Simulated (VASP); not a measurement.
# SmFe5 (P1) in VASP: single point with PBE

Aim: the single point of SmFe5 with PBE.

All numbers are computed with VASP 6.6.1; they aren't measurements. Logs are shortened: lines on timing, memory, paths and dates and some standing lists are left out, and cuts for length are marked.

### 1 The cell of the first run

The typed cell holds 6 atoms: a = 4.933 Å, b = 4.981 Å, c = 3.960 Å, α = 89.81°, β = 88.99°, γ = 120.12°.

### 2 Single point, PBE, collinear spin, ferrimagnetic start

Input file INCAR:

```
ALGO = Normal
EDIFF = 1E-6
ENCUT = 520
GGA = PE
ISIF = 2
ISMEAR = -1
ISPIN = 2
LASPH = True
LCHARG = True
LELF = True
LMAXMIX = 6
LORBIT = 11
LREAL = False
LVHAR = True
LWAVE = False
MAGMOM = -5.87 2.4 2.3 2.34 2.13 2.19
NBANDS = 41
NELM = 150
PREC = Accurate
SIGMA = 0.1
```

Input file KPOINTS:

```
k-points
0
Gamma
  4 4 5
```

Input file POSCAR:

```
SmFe5
1.0
    4.9322910000     -0.0193330000      0.0428360000
   -2.4828880000      4.3175260000      0.0081240000
    0.0358410000      0.0285410000      3.9595840000
Sm Fe
1 5
Direct
    0.9985150000      0.9734240000      0.0063610000
    0.3296200000      0.6680880000      0.9950000000
    0.6686430000      0.3574640000      0.0027580000
    0.4835510000      0.0072630000      0.4916390000
    0.5025940000      0.5020280000      0.4805450000
    0.0026780000      0.5120730000      0.5113410000
```

Potentials or basis: VASP PAW PBE potentials, release 64 (Sm, Fe).

Run with:

```console
$ cat potpaw_PBE.64/Sm/POTCAR potpaw_PBE.64/Fe/POTCAR > POTCAR
$ mpirun -np 1 vasp_std > vasp.out
```

OUTCAR:

```text
EDIFF = 1E-6
   ENCUT = 520
   GGA = PE
   ISIF = 2
   ISMEAR = -1
   ISPIN = 2
   LASPH = True
   LORBIT = 11
   LREAL = False
   NELM = 150
   PREC = Accurate

 ion  position               nearest neighbor table
   1  0.999  0.973  0.006-   3 2.66   2 2.73   2 2.86   3 2.87   2 2.99   5 3.01   6 3.03   4 3.03
                             6 3.05   4 3.05   3 3.07   5 3.20   5 3.21   4 3.23   5 3.26   6 3.31
   2  0.330  0.668  0.995-   6 2.39   5 2.42   6 2.45   4 2.46   4 2.47   5 2.49   1 2.73   3 2.79
                             3 2.82   1 2.86   3 2.97   1 2.99
   3  0.669  0.357  0.003-   5 2.31   6 2.39   4 2.44   5 2.47   6 2.49   4 2.54   1 2.66   2 2.79
                             2 2.82   1 2.87   2 2.97   1 3.07
   4  0.484  0.007  0.492-   6 2.42   5 2.42   3 2.44   2 2.46   2 2.47   6 2.54   3 2.54   5 2.57
                             1 3.03   1 3.05   1 3.23
   5  0.503  0.502  0.481-   3 2.31   4 2.42   2 2.42   6 2.45   3 2.47   6 2.49   2 2.49   4 2.57
                             1 3.01   1 3.20   1 3.21   1 3.26
   6  0.003  0.512  0.511-   3 2.39   2 2.39   4 2.42   5 2.45   2 2.45   5 2.49   3 2.49   4 2.54
                             1 3.03   1 3.05   1 3.31

  LATTYP: Found a triclinic cell.
 ALAT       =     4.9473866883
 B/A-ratio  =     1.0067022092
 C/A-ratio  =     0.8003920685
 COS(alpha) =     0.0033670157
 COS(beta)  =     0.0210426312
 COS(gamma) =     0.5063325936

  Lattice vectors:

 A1 = (   2.4494030000,   4.2981930000,   0.0509600000)
 A2 = (  -2.4828880000,   4.3175260000,   0.0081240000)
 A3 = (   0.0358410000,   0.0285410000,   3.9595840000)

Analysis of symmetry for initial positions (statically):
=====================================================================
 Subroutine PRICEL returns:
 Original cell was already a primitive cell.

 Routine SETGRP: Setting up the symmetry group for a
 triclinic supercell.

 Subroutine GETGRP returns: Found  1 space group operations
 (whereof  1 operations were pure point group operations)
 out of a pool of  2 trial point group operations.

The static configuration has the point symmetry C_1 .

Analysis of symmetry for dynamics (positions and initial velocities):
=====================================================================
 Subroutine PRICEL returns:
 Original cell was already a primitive cell.

 Routine SETGRP: Setting up the symmetry group for a
 triclinic supercell.

 Subroutine GETGRP returns: Found  1 space group operations
 (whereof  1 operations were pure point group operations)
 out of a pool of  2 trial point group operations.

[... 161 lines left out ...]

 Free energy of the ion-electron system (eV)
  ---------------------------------------------------
  ext. energy  EPLUGINS =         0.00000000
  ---------------------------------------------------
  free energy    TOTEN  =       -49.99844513 eV

  energy without entropy =      -49.60645603  energy(sigma->0) =      -49.80245058

 E-fermi :   5.0137     XC(G=0): -12.3693

 val. band max:        5.0102782758   @ k =   0.2500  -0.2500   0.2000
 cond. band min:       5.0149169132   @ k =  -0.2500   0.0000   0.4000
 fundamental gap:      0.0046386373
 Fermi energy:         5.0137394532

 spin component 1

 k-point     1 :       0.0000    0.0000    0.0000
  band No.  band energies     occupation
      1     -31.8161      1.00000
      2     -12.2090      1.00000
      3     -12.1583      1.00000
      4     -11.8340      1.00000
      5      -2.2642      1.00000
      6       0.2492      1.00000
[... 1021 lines left out ...]
     39       8.5669      0.00000
     40       8.6513      0.00000

 [... further k-points ...]

 spin component 2

 k-point     1 :       0.0000    0.0000    0.0000
  band No.  band energies     occupation
      1     -34.3286      1.00000
      2     -14.0232      1.00000
      3     -13.9843      1.00000
      4     -13.7306      1.00000
      5      -2.1618      1.00000
      6       1.6062      1.00000
[... 1021 lines left out ...]
     39       7.0834      0.00000
     40       7.9120      0.00000

 [... further k-points ...]

 [bands above 40 left out]

------------------------ aborting loop because EDIFF is reached ----------------------------------------

  FORCE on cell =-STRESS in cart. coord.  units (eV):
  Direction    XX          YY          ZZ          XY          YZ          ZX
  --------------------------------------------------------------------------------------
  -------------------------------------------------------------------------------------
  Total        3.8987358      3.7708060      2.8406567      0.2268752     -0.3723974     -0.6488631
  in kB       74.2569391     71.8203357     54.1043257      4.3211598     -7.0928357    -12.3585164
  external PRESSURE =      66.7272002 kB  Pullay stress =       0.0000000 kB

 VOLUME and BASIS-vectors are now :
 -----------------------------------------------------------------------------
  energy-cutoff  :      520.00
  volume of cell :       84.12
      direct lattice vectors                 reciprocal lattice vectors
     4.932291000 -0.019333000  0.042836000     0.203226945  0.116875158 -0.002681997
    -2.482888000  4.317526000  0.008124000     0.000924555  0.232148973 -0.001681717
     0.035841000  0.028541000  3.959584000    -0.002200469 -0.001740699  0.252584248

 POSITION                                       TOTAL-FORCE (eV/Angst)
 -----------------------------------------------------------------------------------
      2.50829      4.18366      0.07587        -0.890567      1.500493     -0.179618
      0.00266      2.90651      3.95933         0.256634     -0.132147     -0.046180
      2.41050      1.53051      0.04247         0.362753     -0.853017     -0.393942
      2.38460      0.03604      1.96746         0.714578     -0.039156      0.277930
      1.24968      2.17152      1.92837        -0.606510      0.191029      0.874338
     -1.23988      2.22543      2.02897         0.163112     -0.667201     -0.532529
 -----------------------------------------------------------------------------------
    total drift:                                0.000607     -0.000072      0.000894

  FREE ENERGIE OF THE ION-ELECTRON SYSTEM (eV)
  ---------------------------------------------------
  free  energy   TOTEN  =       -49.9984451312 eV

  energy  without entropy=      -49.6064560264  energy(sigma->0) =      -49.80245058

 total charge

# of ion       s       p       d       f       tot
--------------------------------------------------
    1        2.062   5.661   0.652   5.312  13.687
    2        0.525   0.485   6.264   0.000   7.274
    3        0.531   0.494   6.285   0.000   7.310
    4        0.525   0.489   6.231   0.000   7.244
    5        0.538   0.510   6.264   0.000   7.311
    6        0.536   0.508   6.258   0.000   7.301
--------------------------------------------------
tot          4.716   8.145  31.954   5.312  50.127

 magnetization (x)

# of ion       s       p       d       f       tot
--------------------------------------------------
    1       -0.002   0.059  -0.199  -5.209  -5.351
    2       -0.002  -0.048   2.226   0.000   2.176
    3       -0.003  -0.049   2.148   0.000   2.096
    4       -0.000  -0.039   2.175   0.000   2.136
    5       -0.002  -0.040   2.007   0.000   1.965
    6       -0.002  -0.040   2.043   0.000   2.001
--------------------------------------------------
tot         -0.011  -0.156  10.400  -5.209   5.023
```

OSZICAR:

```text
N       E                     dE             d eps       ncg     rms          rms(c)
DAV:   1     0.408215369391E+03    0.40822E+03   -0.21202E+04  9096   0.496E+03
DAV:   2     0.301198244606E+02   -0.37810E+03   -0.34391E+03  8025   0.500E+02
DAV:   3    -0.445534797764E+02   -0.74673E+02   -0.67372E+02  8164   0.199E+02
[... 47 lines left out ...]
DAV:  51    -0.499984201852E+02   -0.12869E-04   -0.19408E-05 11008   0.759E-02    0.134E-01
DAV:  52    -0.499984314603E+02   -0.11275E-04   -0.43566E-06  6423   0.402E-02    0.968E-02
DAV:  53    -0.499984391234E+02   -0.76631E-05   -0.39121E-06  6414   0.372E-02    0.662E-02
DAV:  54    -0.499984435403E+02   -0.44170E-05   -0.44338E-06  6728   0.402E-02    0.314E-02
DAV:  55    -0.499984448465E+02   -0.13062E-05   -0.31856E-06  7491   0.225E-02    0.130E-02
DAV:  56    -0.499984451312E+02   -0.28475E-06   -0.14284E-06  5441   0.174E-02
   1 F= -.49998445E+02 E0= -.49802451E+02  d E =-.391989E+00  mag=     4.5554
```

Run time: 26 min. Hardware: 1 thread of Intel Xeon 6975P-C (Granite Rapids), shared host; peak memory 0.41 GiB.

Results:

```yaml
Free_energy: -49.9984 eV
Pressure: 6.7 GPa
Largest_force: 1.754 eV/Å
Net_moment: 4.56 μB per cell
Site_moments: Sm -5.35; Fe +2.18, +2.10, +2.14, +1.97, +2.00 μB
Valence_electrons_inside_the_program's_atomic_spheres: Sm 13.69; Fe 7.27, 7.31, 7.24, 7.30 (each value once)
```

Forces in eV/Å, atoms in the order of the input:
```
Sm  -0.891  1.500 -0.180
Fe   0.257 -0.132 -0.046
Fe   0.363 -0.853 -0.394
Fe   0.715 -0.039  0.278
Fe  -0.607  0.191  0.874
Fe   0.163 -0.667 -0.533
```

Levels at points of the mesh, in eV from the Fermi level:
Spin up:
| k point | band 27 | band 28 | band 29 | band 30 | band 31 | band 32 | band 33 | band 34 |
| --- | --- | --- | --- | --- | --- | --- | --- | --- |
| (0.00, 0.00, 0.00) | -0.89 | 0.19 | 0.25 | 0.34 | 1.16 | 1.84 | 2.12 | 2.14 |
| (0.50, 0.00, 0.00) | -1.02 | -0.95 | -0.90 | -0.85 | 0.24 | 0.81 | 2.23 | 2.96 |
| (0.00, 0.50, 0.00) | -1.03 | -0.97 | -0.96 | -0.79 | 0.35 | 0.87 | 2.35 | 2.90 |
| (0.50, 0.50, 0.00) | -1.01 | -0.94 | -0.91 | -0.83 | 0.21 | 0.83 | 2.29 | 2.99 |
Spin down:
| k point | band 22 | band 23 | band 24 | band 25 | band 26 | band 27 | band 28 | band 29 | band 30 | band 31 |
| --- | --- | --- | --- | --- | --- | --- | --- | --- | --- | --- |
| (0.00, 0.00, 0.00) | -0.18 | -0.05 | -0.02 | -0.01 | 0.06 | 0.39 | 0.61 | 0.65 | 0.88 | 0.98 |
| (0.50, 0.00, 0.00) | -0.35 | -0.29 | -0.25 | -0.14 | -0.02 | 0.11 | 0.19 | 0.59 | 0.87 | 0.99 |
| (0.00, 0.50, 0.00) | -0.37 | -0.33 | -0.24 | -0.15 | 0.02 | 0.07 | 0.12 | 0.57 | 0.85 | 1.01 |
| (0.50, 0.50, 0.00) | -0.38 | -0.36 | -0.21 | -0.15 | 0.03 | 0.11 | 0.22 | 0.64 | 0.82 | 1.01 |

Caveat: the k points lie up to 0.37 Å⁻¹ apart; the magnetic or orbital state may not be the lowest; spin-orbit coupling is left out, which moves the levels of the heavy elements; semilocal functionals describe open f shells poorly, which spoils levels, moments and volumes; forces of over 1 eV/Å act on the atoms, so gaps and moduli don't describe the material at rest. The state reached can hang on the start; a lower one may exist.
